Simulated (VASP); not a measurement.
A convergence study with VASP on Ni₂H (atoms displaced from the space group 156 structure): a few settings are varied, all else stays as given below, so the limit is that of these other settings. The cell's lengths are 1 % over those of the tabulated start and one atom is moved, so it is off equilibrium.

```yaml
crystal:
  lattice:
    - [2.49574, 0.00000, 0.00000]
    - [-1.24787, 2.16138, 0.00000]
    - [0.00000, 0.00000, 4.15076]
  atoms:
    - { symbol: Ni, position: [0.00000, 0.00000, 0.28870] }
    - { symbol: Ni, position: [0.33333, 0.66667, 0.77057] }
    - { symbol: H, position: [0.69095, 0.33333, 0.02474] }
```

All values below come from PBEsol GGA, VASP's PBE PAW potentials (set 64) (plane waves; VASP). The last row used: ADDGRID = .TRUE., 500 eV cut-off, 16×16×8 Γ-centred mesh, first-order Methfessel-Paxton smearing of 0.10 eV, potentials Ni H.

| setting | E (eV/atom) | pressure (GPa) | largest force (eV/Å) | moment (μB) | plane waves |
|---|---|---|---|---|---|
| ADDGRID = unset, ENCUT = 200, PREC = Low | -4.9900 | -108.59 | 0.241 | 0.183 | 152 |
| ADDGRID = unset, ENCUT = 200, PREC = Normal | -4.9892 | -108.70 | 0.237 | 0.183 | 152 |
| ADDGRID = .TRUE., ENCUT = 200, PREC = Normal | -4.9892 | -108.68 | 0.238 | 0.183 | 152 |
| ADDGRID = unset, ENCUT = 200, PREC = Accurate | -4.9865 | ? | ? | 0.184 | 152 |
| ADDGRID = .TRUE., ENCUT = 200, PREC = Accurate | -4.9865 | -109.12 | 0.212 | 0.184 | 152 |
| ADDGRID = unset, ENCUT = 300, PREC = Low | -5.2515 | 2.90 | 0.155 | 0.262 | 276 |
| ADDGRID = unset, ENCUT = 300, PREC = Normal | -5.2505 | 2.74 | 0.155 | 0.262 | 276 |
| ADDGRID = .TRUE., ENCUT = 300, PREC = Normal | ? | ? | 0.155 | 0.262 | 276 |
| ADDGRID = unset, ENCUT = 300, PREC = Accurate | -5.2507 | 2.77 | 0.155 | 0.262 | 276 |
| ADDGRID = .TRUE., ENCUT = 300, PREC = Accurate | -5.2507 | 2.77 | 0.156 | 0.262 | 276 |
| ADDGRID = unset, ENCUT = 400, PREC = Low | -5.2476 | 3.07 | 0.147 | 0.261 | 419 |
| ADDGRID = unset, ENCUT = 400, PREC = Normal | -5.2466 | 2.92 | 0.147 | 0.261 | 419 |
| ADDGRID = .TRUE., ENCUT = 400, PREC = Normal | -5.2467 | 2.94 | 0.147 | 0.261 | 419 |
| ADDGRID = unset, ENCUT = 400, PREC = Accurate | -5.2467 | 2.94 | 0.148 | 0.261 | 419 |
| ADDGRID = .TRUE., ENCUT = 400, PREC = Accurate | -5.2467 | 2.94 | 0.148 | 0.261 | 419 |
| ADDGRID = unset, ENCUT = 500, PREC = Low | -5.2478 | 3.94 | 0.148 | 0.261 | 592 |
| ADDGRID = unset, ENCUT = 500, PREC = Normal | -5.2468 | 3.79 | 0.148 | 0.261 | 592 |
| ADDGRID = .TRUE., ENCUT = 500, PREC = Normal | -5.2468 | 3.79 | 0.148 | 0.261 | 592 |
| ADDGRID = unset, ENCUT = 500, PREC = Accurate | -5.2468 | 3.79 | 0.148 | 0.261 | 592 |
| ADDGRID = .TRUE., ENCUT = 500, PREC = Accurate | -5.2468 | 3.79 | 0.148 | 0.261 | 592 |

**Question.** Some entries are withheld; supply them.

**Answer.** 
- ADDGRID = unset, ENCUT = 200, PREC = Accurate, pressure (GPa): -109.14
- ADDGRID = unset, ENCUT = 200, PREC = Accurate, largest force (eV/Å): 0.211
- ADDGRID = .TRUE., ENCUT = 300, PREC = Normal, E (eV/atom): -5.2506
- ADDGRID = .TRUE., ENCUT = 300, PREC = Normal, pressure (GPa): 2.75

The structure comes from a computed database's Ni2H entry; how it stands against other phases isn't given here. The cell was not relaxed at this level, atoms are displaced from their ideal sites.
